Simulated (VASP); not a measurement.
# Hf2GaSi2 (P1) in VASP: single point with r2SCAN

Aim: the single point of Hf2GaSi2 with r2SCAN.

All numbers are computed with VASP 6.6.1; they aren't measurements. Logs are shortened: lines on timing, memory, paths and dates and some standing lists are left out, and cuts for length are marked.

### 1 Starting point

The typed cell holds 5 atoms: a = 3.994 Å, b = 5.438 Å, c = 5.318 Å, α = 78.93°, β = 111.48°, γ = 69.15°.

The cell was built by a generator and needn't be a form met in nature.

### 2 Single point, r2SCAN

POSCAR reads:

```
Hf2GaSi2
1.0
   -0.0026698300      0.0393753500      3.9938985100
    4.1903887900     -2.8539397400      1.9660395800
    4.1132423600      2.7349052800     -1.9717173000
Si Hf Ga
2 2 1
Direct
    0.8578080000      0.6652030000      0.3239070000
    0.2441340000      0.2648230000      0.6874610000
    0.4824960000      0.7361240000      0.7221720000
    0.5280500000      0.2679290000      0.3168610000
    0.0063770000      0.0307310000      0.9793870000
```

INCAR.step1 reads:

```
ALGO = Normal
EDIFF = 1E-4
ENCUT = 520
GGA = PE
ISMEAR = -1
LASPH = True
LCHARG = False
LREAL = False
LWAVE = True
NBANDS = 28
NELM = 100
PREC = Accurate
SIGMA = 0.1
```

INCAR.step2 reads:

```
ALGO = Normal
EDIFF = 1E-6
ENCUT = 520
ISIF = 2
ISMEAR = -1
ISTART = 1
LASPH = True
LCHARG = False
LMIXTAU = True
LREAL = False
LWAVE = False
METAGGA = R2SCAN
NBANDS = 28
NELM = 100
PREC = Accurate
SIGMA = 0.1
```

KPOINTS reads:

```
Automatic mesh
0
Gamma
  6 4 4
  0.5 0 0
```

Potentials or basis: VASP PAW PBE potentials, release 64 (Si, Hf_pv, Ga_d).

Started as:

```sh
cat potpaw_PBE.64/Si/POTCAR potpaw_PBE.64/Hf_pv/POTCAR potpaw_PBE.64/Ga_d/POTCAR > POTCAR
cp INCAR.step1 INCAR
mpirun -np 1 vasp_std > vasp.out
cp INCAR.step2 INCAR
mpirun -np 1 vasp_std > vasp.out
```

OUTCAR:

```text
EDIFF = 1E-6
   ENCUT = 520
   ISIF = 2
   ISMEAR = -1
   ISTART = 1
   LASPH = True
   LREAL = False
   METAGGA = R2SCAN
   NELM = 100
   PREC = Accurate

 ion  position               nearest neighbor table
   1  0.858  0.665  0.324-   2 2.16   4 2.80   5 2.81   3 2.83   5 2.85   3 2.87   4 2.90   3 3.02
                             4 3.05
   2  0.244  0.265  0.687-   1 2.16   5 2.47   5 2.51   4 2.61   3 2.63   4 2.81   3 3.05   4 3.12
                             3 3.30
   3  0.482  0.736  0.722-   2 2.63   1 2.83   1 2.87   5 2.94   1 3.02   2 3.05   5 3.15   2 3.30
                             5 3.34   4 3.36   4 3.36   4 3.56   4 3.64   4 3.69
   4  0.528  0.268  0.317-   2 2.61   1 2.80   2 2.81   1 2.90   5 3.05   5 3.05   1 3.05   2 3.12
                             5 3.19   3 3.36   3 3.36   3 3.56   3 3.64   3 3.69
   5  0.006  0.031  0.979-   2 2.47   2 2.51   1 2.81   1 2.85   3 2.94   4 3.05   4 3.05   3 3.15
                             4 3.19   3 3.34

  LATTYP: Found a triclinic cell.
 ALAT       =     5.3184714640
 B/A-ratio  =     1.5614422859
 C/A-ratio  =     0.7509852263
 COS(alpha) =     0.0014933432
 COS(beta)  =     0.3661594794
 COS(gamma) =     0.7661910850

  Lattice vectors:

 A1 = (   4.1132423600,   2.7349052800,  -1.9717173000)
 A2 = (   8.3036311500,  -0.1190344600,  -0.0056777200)
 A3 = (   0.0026698300,  -0.0393753500,  -3.9938985100)

Analysis of symmetry for initial positions (statically):
=====================================================================
 Subroutine PRICEL returns:
 Original cell was already a primitive cell.

 Routine SETGRP: Setting up the symmetry group for a
 triclinic supercell.

 Subroutine GETGRP returns: Found  1 space group operations
 (whereof  1 operations were pure point group operations)
 out of a pool of  2 trial point group operations.

The static configuration has the point symmetry C_1 .

Analysis of symmetry for dynamics (positions and initial velocities):
=====================================================================
 Subroutine PRICEL returns:
 Original cell was already a primitive cell.

 Routine SETGRP: Setting up the symmetry group for a
 triclinic supercell.

 Subroutine GETGRP returns: Found  1 space group operations
 (whereof  1 operations were pure point group operations)
 out of a pool of  2 trial point group operations.

The dynamic configuration has the point symmetry C_1 .

 Subroutine INISYM returns: Found  1 space group operations
 (whereof  1 operations are pure point group operations),
 and found     1 'primitive' translations

----------------------------------------------------------------------------------------

                                     Primitive cell

  volume of cell :      93.2986

  direct lattice vectors                    reciprocal lattice vectors
    -0.002669830  0.039375350  3.993898510     0.002682038  0.175233741  0.248656111
     4.190388790 -2.853939740  1.966039580     0.117907165 -0.176022060  0.001814198
     4.113242360  2.734905280 -1.971717300     0.123000362  0.179437205 -0.001686826

  length of vectors
     3.994093496  5.437797521  5.318471464     0.304210320  0.211870613  0.217553774

  position of ions in fractional coordinates (direct lattice)
     0.857808000  0.665203000  0.323907000
     0.244134000  0.264823000  0.687461000
     0.482496000  0.736124000  0.722172000
     0.528050000  0.267929000  0.316861000
     0.006377000  0.030731000  0.979387000

  ion indices of the primitive-cell ions
   primitive index   ion index
                 1           1
                 2           2
                 3           3
                 4           4
                 5           5

----------------------------------------------------------------------------------------

 KPOINTS: Automatic mesh

Automatic generation of k-mesh.
 Grid dimensions read from file:
 generate k-points for:    6    4    4

 Generating k-lattice:

  Cartesian coordinates                     Fractional coordinates (reciprocal lattice)
     0.000447006  0.029205624  0.041442685     0.166666667  0.000000000  0.000000000
     0.029476791 -0.044005515  0.000453549     0.000000000  0.250000000  0.000000000
     0.030750090  0.044859301 -0.000421707     0.000000000  0.000000000  0.250000000

  Length of vectors
     0.050701720  0.052967653  0.054388444

  Shift w.r.t. Gamma in fractional coordinates (k-lattice)
     0.500000000  0.000000000  0.000000000

 Subroutine IBZKPT returns following result:
 ===========================================

 Found     48 irreducible k-points:

 Following reciprocal coordinates:
            Coordinates               Weight
  0.083333 -0.000000  0.000000      2.000000
  0.250000 -0.000000 -0.000000      2.000000
  0.416667 -0.000000  0.000000      2.000000
  0.083333  0.250000  0.000000      2.000000
  0.250000  0.250000  0.000000      2.000000
  0.416667  0.250000  0.000000      2.000000
[... 16 lines left out ...]
 -0.250000  0.250000  0.250000      2.000000
 -0.083333  0.250000  0.250000      2.000000
 [... further k-points ...]
   k-points           NKPTS =     48   k-points in BZ     NKDIM =     48   number of bands    NBANDS=     28
   number of dos      NEDOS =    301   number of ions     NIONS =      5
   total plane-waves  NPLWV =  48000
   dimension x,y,z NGX =    30 NGY =   40 NGZ =   40
   dimension x,y,z NGXF=    60 NGYF=   80 NGZF=   80
   ions per type =               2   2   1
   NGX,Y,Z   is equivalent  to a cutoff of  12.49, 12.23, 12.50 a.u.
   NGXF,Y,Z  is equivalent  to a cutoff of  24.97, 24.46, 25.01 a.u.
 SYSTEM =  unknown system
   PREC   = accura    normal or accurate (medium, high low for compatibility)
   ISTART =      1    job   : 0-new  1-cont  2-samecut
   ICHARG =      0    charge: 1-file 2-atom 10-const
   ISPIN  =      1    spin polarized calculation?
   LNONCOLLINEAR =      F non collinear calculations
   LSORBIT =      F    spin-orbit coupling
   LASPH  =      T    aspherical Exc in radial PAW
   ENCUT  =  520.0 eV  38.22 Ry    6.18 a.u.   7.43 10.11  9.89*2*pi/ulx,y,z
   NELM   =    100;   NELMIN=  2; NELMDL=  0     # of ELM steps
   EDIFF  = 0.1E-05   stopping-criterion for ELM
   LREAL  =      F    real-space projection
   EDIFFG = 0.1E-04   stopping-criterion for IOM
   NSW    =      0    number of steps for IOM
   IBRION =     -1    ionic relax: 0-MD 1-quasi-New 2-CG
   NFREE  =      0    steps in history (QN), initial steepest desc. (CG)
   ISIF   =      2    stress and relaxation
   ISYM   =      2    0-nonsym 1-usesym 2-fastsym
   POTIM  = 0.5000    time-step for ionic-motion
   TEBEG  =    0.0;   TEEND  =   0.0 temperature during run
   PSTRESS=    0.0 pullay stress
   NELECT =      41.0000    total number of electrons
   NUPDOWN=      -1.0000    fix difference up-down
   EMIN   =  10.00;   EMAX   =-10.00  energy-range for DOS
   EFERMI =   0.00;   METHOD = LEGACY
   ISMEAR =    -1;   SIGMA  =   0.10  broadening in eV -4-tet -1-fermi 0-gaus
   EFERMI_NEDOS =   21; number of points for ismear=-14 and -15
   IALGO  =     38    algorithm
   IMIX   =      4    mixing-type and parameters
     AMIX     =   0.40;   BMIX     =  1.00
     AMIX_MAG =   1.60;   BMIX_MAG =  1.00
  volume/ion in A,a.u.               =      18.66       125.92
  Fermi-wavevector in a.u.,A,eV,Ry     =   1.244642  2.352032 21.077242  1.549134
  Thomas-Fermi vector in A             =   2.378900
   LORBIT       =      0    0 simple, 1 ext, 2 COOP (PROOUT), +10 PAW based schemes
   METAGGA = R2SCAN    functional components
   LHFCALC =     F    Hartree Fock is set to
   AEXX    =    0.0000 exact exchange contribution
   IVDW    =     0    specifies the selected vdW correction
   LEPSILON=     F    determine dielectric tensor
   LRPA    =     F    only Hartree local field effects (RPA)
 non-spin polarized calculation
  energy-cutoff  :      520.00
  volume of cell :       93.30
 maximum number of plane-waves:      2529
 NGX is ok and might be reduce to    30
   NGX = 15   NGY = 21   NGZ = 19

 number of electron      40.9999999 magnetization

 Free energy of the ion-electron system (eV)
  ---------------------------------------------------
  ext. energy  EPLUGINS =         0.00000000
  ---------------------------------------------------
  free energy    TOTEN  =      -120.79542574 eV

  energy without entropy =     -120.70843641  energy(sigma->0) =     -120.75193108

 E-fermi :   6.8455     XC(G=0): -11.9634

 val. band max:        6.8385423454   @ k =   0.0833   0.5000   0.5000
 cond. band min:       6.8488275179   @ k =   0.0833   0.2500   0.5000
 fundamental gap:      0.0102851726
 Fermi energy:         6.8455371481

 k-point     1 :       0.0833   -0.0000    0.0000
  band No.  band energies     occupation
      1     -25.8426      2.00000
      2     -25.8135      2.00000
      3     -25.7926      2.00000
      4     -25.7667      2.00000
      5     -25.7117      2.00000
      6     -25.6094      2.00000
[... 20 lines left out ...]
     27      10.1686      0.00000
     28      10.5591      0.00000

 k-point     2 :       0.2500   -0.0000   -0.0000
  band No.  band energies     occupation
      1     -25.8439      2.00000
      2     -25.8239      2.00000
      3     -25.7949      2.00000
      4     -25.7627      2.00000
      5     -25.7167      2.00000
      6     -25.6274      2.00000
[... 20 lines left out ...]
     27      10.1454      0.00000
     28      10.6151      0.00000

 k-point     3 :       0.4167   -0.0000    0.0000
  band No.  band energies     occupation
      1     -25.8669      2.00000
      2     -25.8440      2.00000
      3     -25.8232      2.00000
      4     -25.7599      2.00000
      5     -25.6682      2.00000
      6     -25.6384      2.00000
[... 20 lines left out ...]
     27       9.9532      0.00000
     28      10.5921      0.00000

 k-point     4 :       0.0833    0.2500    0.0000
  band No.  band energies     occupation
      1     -25.8428      2.00000
      2     -25.8139      2.00000
      3     -25.7911      2.00000
      4     -25.7575      2.00000
      5     -25.7115      2.00000
      6     -25.6222      2.00000
[... 578 lines left out ...]
     27      10.3705      0.00000
     28      10.7780      0.00000

 k-point    23 :      -0.2500    0.2500    0.2500
  band No.  band energies     occupation
      1     -25.8552      2.00000
      2     -25.8155      2.00000
      3     -25.8054      2.00000
      4     -25.7544      2.00000
      5     -25.7173      2.00000
      6     -25.6242      2.00000
[... 20 lines left out ...]
     27      10.2773      0.00000
     28      10.8278      0.00000

 k-point    24 :      -0.0833    0.2500    0.2500
  band No.  band energies     occupation
      1     -25.8542      2.00000
      2     -25.8155      2.00000
      3     -25.7997      2.00000
      4     -25.7585      2.00000
      5     -25.7074      2.00000
      6     -25.6063      2.00000
[... 20 lines left out ...]
     27      10.5179      0.00000
     28      10.7380      0.00000

 [... further k-points ...]
[... 5 lines left out ...]
  --------------------------------------------------------------------------------------
  -------------------------------------------------------------------------------------
  Total       -8.8288991      1.2209002     -5.9926360      0.1480412     -0.5585957     -1.0047572
  in kB     -151.6149742     20.9660068   -102.9090210      2.5422501     -9.5925290    -17.2542730
  external PRESSURE =     -77.8526628 kB  Pullay stress =       0.0000000 kB

 VOLUME and BASIS-vectors are now :
 -----------------------------------------------------------------------------
  energy-cutoff  :      520.00
  volume of cell :       93.30
      direct lattice vectors                 reciprocal lattice vectors
    -0.002669830  0.039375350  3.993898510     0.002682038  0.175233741  0.248656111
     4.190388790 -2.853939740  1.966039580     0.117907165 -0.176022060  0.001814198
     4.113242360  2.734905280 -1.971717300     0.123000362  0.179437205 -0.001686826

 POSITION                                       TOTAL-FORCE (eV/Angst)
 -----------------------------------------------------------------------------------
      4.11748     -0.97882      4.09516         0.491632     -2.923919     -0.668625
      3.93675      1.13396      0.14022         1.750351      1.790852     -0.590024
      6.05383     -0.10678      1.95037        -1.306768      0.909926      0.677063
      2.42464      0.12272      2.01098        -1.203451     -0.658649      0.863311
      4.15721      2.59108     -1.84519         0.268236      0.881791     -0.281725
 -----------------------------------------------------------------------------------
    total drift:                               -0.001187     -0.007244     -0.002592

  FREE ENERGIE OF THE ION-ELECTRON SYSTEM (eV)
  ---------------------------------------------------
  free  energy   TOTEN  =      -120.7954257427 eV

  energy  without entropy=     -120.7084364101  energy(sigma->0) =     -120.75193108
```

Wall time 4.7 min (1 thread of Intel Xeon Platinum 8488C (Sapphire Rapids), shared host); peak memory 0.31 GiB.

What came out:

```yaml
Free_energy: -120.7954 eV
Pressure: -7.8 GPa
Largest_force: 3.039 eV/Å
Band_gap_on_the_k_mesh: none (metal or under the smearing width)
```

Forces in eV/Å, atoms in the order of the input:
```
Si   0.492 -2.924 -0.669
Si   1.750  1.791 -0.590
Hf  -1.307  0.910  0.677
Hf  -1.203 -0.659  0.863
Ga   0.268  0.882 -0.282
```

Caveat: the PAW data sets were made with another functional, which shifts forces and pressure a little. Spin-orbit coupling is left out, which matters for the levels of Hf.
